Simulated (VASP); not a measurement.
A convergence study with VASP on CeO$_{2}$ (fluorite): a few settings are varied, all else stays as given below, so the limit is that of these other settings.

```
CELL_PARAMETERS angstrom
      0.00000     2.70500     2.70500
      2.70500     0.00000     2.70500
      2.70500     2.70500     0.00000
ATOMIC_POSITIONS crystal
  Ce 0.00000 0.00000 0.00000
  O  0.25000 0.25000 0.25000
  O  0.75000 0.75000 0.75000
```

All values below come from PBEsol GGA, VASP's PBE PAW potentials (set 64) (plane waves; VASP 6.6.1). The last row used: 700 eV cut-off, 14×14×14 Γ-centred mesh, second-order Methfessel-Paxton smearing of 0.40 eV, potentials Ce O.

Gaps are read on the run's mesh, which can miss a band edge.

```json
[
 {"setting": "ISMEAR = -1, SIGMA = 0.01, 4×4×4 mesh", "E (eV/atom)": "-9.1839", "pressure (GPa)": "-1.40", "gap on the mesh (eV)": "1.954", "irreducible k-points": "8"},
 {"setting": "ISMEAR = -1, SIGMA = 0.1, 4×4×4 mesh", "E (eV/atom)": "-9.1839", "pressure (GPa)": "-1.39", "gap on the mesh (eV)": "1.953", "irreducible k-points": "8"},
 {"setting": "ISMEAR = 0, SIGMA = 0.01, 4×4×4 mesh", "E (eV/atom)": "-9.1839", "pressure (GPa)": "-1.40", "gap on the mesh (eV)": "1.954", "irreducible k-points": "8"},
 {"setting": "ISMEAR = 0, SIGMA = 0.2, 4×4×4 mesh", "E (eV/atom)": "-9.1839", "pressure (GPa)": "-1.40", "gap on the mesh (eV)": "1.954", "irreducible k-points": "8"},
 {"setting": "ISMEAR = 1, SIGMA = 0.05, 4×4×4 mesh", "E (eV/atom)": "-9.1838", "pressure (GPa)": "-1.40", "gap on the mesh (eV)": "1.954", "irreducible k-points": "8"},
 {"setting": "ISMEAR = 1, SIGMA = 0.2, 4×4×4 mesh", "E (eV/atom)": "-9.1835", "pressure (GPa)": "-1.41", "gap on the mesh (eV)": "1.954", "irreducible k-points": "8"},
 {"setting": "ISMEAR = 2, SIGMA = 0.05, 4×4×4 mesh", "E (eV/atom)": "-9.1839", "pressure (GPa)": "-1.40", "gap on the mesh (eV)": "1.954", "irreducible k-points": "8"},
 {"setting": "ISMEAR = 2, SIGMA = 0.2, 4×4×4 mesh", "E (eV/atom)": "-9.1834", "pressure (GPa)": "-1.39", "gap on the mesh (eV)": "1.954", "irreducible k-points": "8"},
 {"setting": "ISMEAR = -1, SIGMA = 0.01, 8×8×8 mesh", "E (eV/atom)": "-9.1841", "pressure (GPa)": "-1.41", "gap on the mesh (eV)": "1.954", "irreducible k-points": "29"},
 {"setting": "ISMEAR = -1, SIGMA = 0.2, 8×8×8 mesh", "E (eV/atom)": "-9.1811", "pressure (GPa)": "-1.26", "gap on the mesh (eV)": "1.969", "irreducible k-points": "29"},
 {"setting": "ISMEAR = 0, SIGMA = 0.01, 8×8×8 mesh", "E (eV/atom)": "-9.1841", "pressure (GPa)": "-1.41", "gap on the mesh (eV)": "1.953", "irreducible k-points": "29"},
 {"setting": "ISMEAR = 0, SIGMA = 0.4, 8×8×8 mesh", "E (eV/atom)": "-9.1841", "pressure (GPa)": "-1.39", "gap on the mesh (eV)": "1.953", "irreducible k-points": "29"},
 {"setting": "ISMEAR = 1, SIGMA = 0.05, 8×8×8 mesh", "E (eV/atom)": "-9.1841", "pressure (GPa)": "-1.41", "gap on the mesh (eV)": "1.953", "irreducible k-points": "29"},
 {"setting": "ISMEAR = 1, SIGMA = 0.4, 8×8×8 mesh", "E (eV/atom)": "-9.1823", "pressure (GPa)": "-1.55", "gap on the mesh (eV)": "1.954", "irreducible k-points": "29"},
 {"setting": "ISMEAR = 2, SIGMA = 0.05, 8×8×8 mesh", "E (eV/atom)": "-9.1841", "pressure (GPa)": "-1.41", "gap on the mesh (eV)": "1.953", "irreducible k-points": "29"},
 {"setting": "ISMEAR = 2, SIGMA = 0.4, 8×8×8 mesh", "E (eV/atom)": "-9.1827", "pressure (GPa)": "-1.50", "gap on the mesh (eV)": "1.953", "irreducible k-points": "29"},
 {"setting": "ISMEAR = -1, SIGMA = 0.05, 14×14×14 mesh", "E (eV/atom)": "-9.1841", "pressure (GPa)": "-1.41", "gap on the mesh (eV)": "1.951", "irreducible k-points": "104"},
 {"setting": "ISMEAR = -1, SIGMA = 0.2, 14×14×14 mesh", "E (eV/atom)": "-9.1811", "pressure (GPa)": "-1.26", "gap on the mesh (eV)": "…", "irreducible k-points": "104"},
 {"setting": "ISMEAR = 0, SIGMA = 0.1, 14×14×14 mesh", "E (eV/atom)": "-9.1841", "pressure (GPa)": "-1.40", "gap on the mesh (eV)": "1.951", "irreducible k-points": "104"},
 {"setting": "ISMEAR = 0, SIGMA = 0.4, 14×14×14 mesh", "E (eV/atom)": "-9.1841", "pressure (GPa)": "-1.39", "gap on the mesh (eV)": "1.951", "irreducible k-points": "104"},
 {"setting": "ISMEAR = 1, SIGMA = 0.1, 14×14×14 mesh", "E (eV/atom)": "-9.1841", "pressure (GPa)": "-1.41", "gap on the mesh (eV)": "1.951", "irreducible k-points": "104"},
 {"setting": "ISMEAR = 1, SIGMA = 0.4, 14×14×14 mesh", "E (eV/atom)": "-9.1823", "pressure (GPa)": "-1.55", "gap on the mesh (eV)": "1.952", "irreducible k-points": "104"},
 {"setting": "ISMEAR = 2, SIGMA = 0.1, 14×14×14 mesh", "E (eV/atom)": "-9.1841", "pressure (GPa)": "-1.41", "gap on the mesh (eV)": "1.951", "irreducible k-points": "104"},
 {"setting": "ISMEAR = 2, SIGMA = 0.4, 14×14×14 mesh", "E (eV/atom)": "-9.1827", "pressure (GPa)": "-1.51", "gap on the mesh (eV)": "1.951", "irreducible k-points": "104"}
]
```

Q: Fill in the missing entries.

A: 
- ISMEAR = -1, SIGMA = 0.2, 14×14×14 mesh, gap on the mesh (eV): 1.967

Left out are rungs that failed or repeat a setting and relaxations that didn't move; long series are thinned to 24 rows.

The compound is CeO2 in the fluorite structure. The cell was not relaxed at this level. The run is not spin-polarised, so no magnetic state was tried.
